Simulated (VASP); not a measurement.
# C₂H₃F₃: training a force field on the fly

C₂H₃F₃, molecule in box, 8 atoms in the cell. PBE, machine-learned force field trained on the fly; PAW potentials F, C, H (PBE set).

## Input

INCAR.step1:
```
SYSTEM = H3C2F3
  PREC = Normal
  ENCUT = 400
  EDIFF = 1E-5
  LREAL = .FALSE.
  ALGO = Fast
  NELMIN = 4
  NELM = 100
  ISYM = 0
  ISMEAR = 0
  SIGMA = 0.05
  LWAVE = .FALSE.
  LCHARG = .FALSE.
  IBRION = 0
  ISIF = 2
  TEBEG = 300
  POTIM = 0.7
  RANDOM_SEED = 271190 0 0
  MDALGO = 1
  ANDERSEN_PROB = 0.1
  NSW = 160
  ML_LMLFF = .TRUE.
  ML_MODE = train
  ML_CTIFOR = 1E-6
  ML_WTSIF = 1E-10
  ML_NMDINT = 1
  ML_ICRITERIA = 0
```

INCAR.step2:
```
SYSTEM = H3C2F3
  PREC = Normal
  ENCUT = 400
  EDIFF = 1E-5
  LREAL = .FALSE.
  ALGO = Fast
  NELMIN = 4
  NELM = 100
  ISYM = 0
  ISMEAR = 0
  SIGMA = 0.05
  LWAVE = .FALSE.
  LCHARG = .FALSE.
  IBRION = 0
  ISIF = 2
  TEBEG = 180
  POTIM = 0.7
  RANDOM_SEED = 380591 0 0
  MDALGO = 3
  LANGEVIN_GAMMA = 10 10 10
  NSW = 2000
  TEEND = 375
  ML_LMLFF = .TRUE.
  ML_MODE = train
  ML_CTIFOR = 0.02
  ML_WTSIF = 1E-10
  ML_NMDINT = 2
```

INCAR.step3:
```
SYSTEM = H3C2F3
  PREC = Normal
  ENCUT = 400
  EDIFF = 1E-5
  LREAL = .FALSE.
  ALGO = Fast
  NELMIN = 4
  NELM = 100
  ISYM = 0
  ISMEAR = 0
  SIGMA = 0.05
  LWAVE = .FALSE.
  LCHARG = .FALSE.
  ML_LMLFF = .TRUE.
  ML_MODE = refit
```

INCAR.step4:
```
SYSTEM = H3C2F3
  PREC = Normal
  ENCUT = 400
  ISYM = 0
  ISMEAR = 0
  SIGMA = 0.05
  LWAVE = .FALSE.
  LCHARG = .FALSE.
  ML_LMLFF = .TRUE.
  ML_MODE = run
  NWRITE = 2
  IBRION = -1
  NSW = 0
```

INCAR.step5:
```
SYSTEM = H3C2F3
  PREC = Normal
  ENCUT = 400
  EDIFF = 1E-5
  LREAL = .FALSE.
  ALGO = Fast
  NELMIN = 4
  NELM = 100
  ISYM = 0
  ISMEAR = 0
  SIGMA = 0.05
  LWAVE = .FALSE.
  LCHARG = .FALSE.
```

INCAR.step6:
```
SYSTEM = H3C2F3
  PREC = Normal
  ENCUT = 400
  ISYM = 0
  ISMEAR = 0
  SIGMA = 0.05
  LWAVE = .FALSE.
  LCHARG = .FALSE.
  ML_LMLFF = .TRUE.
  ML_MODE = run
  NWRITE = 0
  IBRION = 2
  NSW = 300
  EDIFFG = -2E-4
  ISIF = 2
```

KPOINTS:
```
k-points
0
Gamma
  1 1 1
```

POSCAR.step1:
```
H3C2F3
1.0
    8.5000000000      0.0000000000      0.0000000000
    0.0000000000      9.0000000000      0.0000000000
    0.0000000000      0.0000000000      9.0000000000
F C H
3 2 3
Direct
    0.3732647000      0.4312388900      0.6307888900
    0.6046764700      0.3584833300      0.4174999900
    0.6267353000      0.5961944400      0.3701999900
    0.4855705900      0.5285833300      0.5806444500
    0.5280529400      0.4899722300      0.4225222200
    0.5902647000      0.5201166700      0.6507222200
    0.4384764700      0.6415166700      0.5845888900
    0.4255000000      0.4827944400      0.3492777800
```

Commands (each step's output is kept before the next begins):
```
cat potpaw_PBE.64/F/POTCAR potpaw_PBE.64/C/POTCAR potpaw_PBE.64/H/POTCAR > POTCAR
cp INCAR.step1 INCAR
cp POSCAR.step1 POSCAR
mpirun -np 4 vasp_gam > vasp.out
cp ML_ABN ../ML_AB
cp CONTCAR POSCAR
cp ../ML_AB ML_AB
cp INCAR.step2 INCAR
mpirun -np 4 vasp_gam > vasp.out
cp ML_ABN ../ML_AB
cp CONTCAR POSCAR
cp ../ML_AB ML_AB
cp INCAR.step3 INCAR
mpirun -np 4 vasp_gam > vasp.out
cp ML_FFN ../ML_FF
cp ../ML_FF ML_FF
rm ML_AB
cp INCAR.step4 INCAR
mpirun -np 4 vasp_gam > vasp.out
cp INCAR.step5 INCAR
mpirun -np 4 vasp_gam > vasp.out
cp INCAR.step6 INCAR
mpirun -np 4 vasp_gam > vasp.out
cp CONTCAR ../POSCAR.min
cp CONTCAR POSCAR
cp INCAR.step5 INCAR
mpirun -np 4 vasp_gam > vasp.out
cp INCAR.step4 INCAR
mpirun -np 4 vasp_gam > vasp.out
```

## Result

- Force error of the fit (eV/Å): 0.040
- Energy error of the fit (eV/atom): 0.0008

The training runs are MD at 180 to 375 K, 1.5 ps in all.

Between the relaxed minimum and a frame of the training run, the force field gives 0.605 eV and DFT 0.516 eV.

So the force field is off by 0.09 eV there.

ML_LOGFILE.step1:
```
# STATUS This line describes the overall status of each step.
# STATUS
# STATUS nstep ..... MD time step or input structure counter
# STATUS state ..... One-word description of step action
# STATUS             - "accurate"  (1) : Errors are low, force field is used
# STATUS             - "threshold" (2) : Errors exceeded threshold, structure is sampled from ab initio
# STATUS             - "learning"  (3) : Stored configurations are used for training force field
# STATUS             - "critical"  (4) : Errors are high, ab initio sampling and learning is enforced
# STATUS             - "predict"   (5) : Force field is used in prediction mode only, no error checking
# STATUS             - "predfast"  (6) : Prediction mode only, no error checking, no error estimates
# STATUS             - "interval"  (7) : Errors exceeded threshold, but too close to last sampling (ML_NMDINT)
# STATUS is ........ Integer representation of above one-word description (integer in parenthesis)
# STATUS doabin .... Perform ab initio calculation (T/F)
# STATUS iff ....... Force field available (T/F, False after startup hints to possible convergence problems)
[... 34 lines left out ...]
BEEF                  157   6.36938053E-06   1.00663898E-02   4.75036208E-03   1.00000000E-06   7.75093810E-02   4.40342819E-02
BEEF                  158   6.72538632E-06   1.09605277E-02   5.17109721E-03   1.00000000E-06   7.75610074E-02   4.49743664E-02
BEEF                  159   7.09804457E-06   1.16352487E-02   5.55595398E-03   1.00000000E-06   7.80861896E-02   4.60141631E-02
BEEF                  160   7.21032368E-06   1.17612365E-02   5.66708660E-03   1.00000000E-06   7.76787589E-02   4.57966757E-02
ERR                   157   1.42018661E-04   1.79378062E-02   6.37957063E+00
ERR                   158   1.42725268E-04   1.81005354E-02   6.41121112E+00
ERR                   159   1.44157461E-04   1.81875645E-02   6.41241472E+00
ERR                   160   1.45727567E-04   1.81524461E-02   6.39579081E+00
```

ML_LOGFILE.step2:
```
# STATUS This line describes the overall status of each step.
# STATUS
# STATUS nstep ..... MD time step or input structure counter
# STATUS state ..... One-word description of step action
# STATUS             - "accurate"  (1) : Errors are low, force field is used
# STATUS             - "threshold" (2) : Errors exceeded threshold, structure is sampled from ab initio
# STATUS             - "learning"  (3) : Stored configurations are used for training force field
# STATUS             - "critical"  (4) : Errors are high, ab initio sampling and learning is enforced
# STATUS             - "predict"   (5) : Force field is used in prediction mode only, no error checking
# STATUS             - "predfast"  (6) : Prediction mode only, no error checking, no error estimates
# STATUS             - "interval"  (7) : Errors exceeded threshold, but too close to last sampling (ML_NMDINT)
# STATUS is ........ Integer representation of above one-word description (integer in parenthesis)
# STATUS doabin .... Perform ab initio calculation (T/F)
# STATUS iff ....... Force field available (T/F, False after startup hints to possible convergence problems)
[... 34 lines left out ...]
BEEF                 1997   1.44172508E-05   1.41485711E-02   6.02755758E-03   8.79388279E-03   7.03539682E-02   4.55358263E-02
BEEF                 1998   1.61153878E-05   1.48408141E-02   6.51702620E-03   8.79388279E-03   7.27767944E-02   4.79189100E-02
BEEF                 1999   1.78441721E-05   1.53201158E-02   7.01952640E-03   8.79388279E-03   7.47989215E-02   5.03317056E-02
BEEF                 2000   1.14859879E-05   1.14765884E-02   5.81187844E-03   8.93010002E-03   7.01436637E-02   4.57800672E-02
ERR                  1971   1.51830310E-04   1.74046390E-02   6.29266199E+00
ERR                  1981   1.53407343E-04   1.74396872E-02   6.30965282E+00
ERR                  1991   1.52429401E-04   1.73486486E-02   6.30963505E+00
ERR                  2000   1.55523616E-04   1.74294791E-02   6.30716654E+00
```

ML_LOGFILE.step3:
```
# STATUS This line describes the overall status of each step.
# STATUS
# STATUS nstep ..... MD time step or input structure counter
# STATUS state ..... One-word description of step action
# STATUS             - "accurate"  (1) : Errors are low, force field is used
# STATUS             - "threshold" (2) : Errors exceeded threshold, structure is sampled from ab initio
# STATUS             - "learning"  (3) : Stored configurations are used for training force field
# STATUS             - "critical"  (4) : Errors are high, ab initio sampling and learning is enforced
# STATUS             - "predict"   (5) : Force field is used in prediction mode only, no error checking
# STATUS             - "predfast"  (6) : Prediction mode only, no error checking, no error estimates
# STATUS             - "interval"  (7) : Errors exceeded threshold, but too close to last sampling (ML_NMDINT)
# STATUS is ........ Integer representation of above one-word description (integer in parenthesis)
# STATUS doabin .... Perform ab initio calculation (T/F)
# STATUS iff ....... Force field available (T/F, False after startup hints to possible convergence problems)
[... 20 lines left out ...]
# BEEF bee_ave_stress ... Bayesian error estimate of stresses (average) (kB)
# BEEF              nstep       bee_energy    bee_max_force    bee_ave_force        threshold   bee_max_stress   bee_ave_stress
# BEEF                  2                3                4                5                6                7                8
# SPRSC This line shows the results of sparsification regarding the number
# SPRSC of reference structures and local reference configurations.
# SPRSC
STATUS                  0  learning  3      T      F         0         0
STATUS                  1  accurate  1      F      T         1         1
SPRSC                   0       629       629 F        447       447 C        401       401 H        534       534
ERR                     0   8.00004249E-04   3.99688130E-02   2.86356887E-01
```

Limits: the nuclei move classically; the refit leaves out ML_WTSIF, which the training sets, so it also fits the stress of the vacuum and its force errors grow; set it there too.

VASP 6.6.1 took 991 s on 4 cores (Intel Xeon 6975P-C (Granite Rapids)), a shared host.
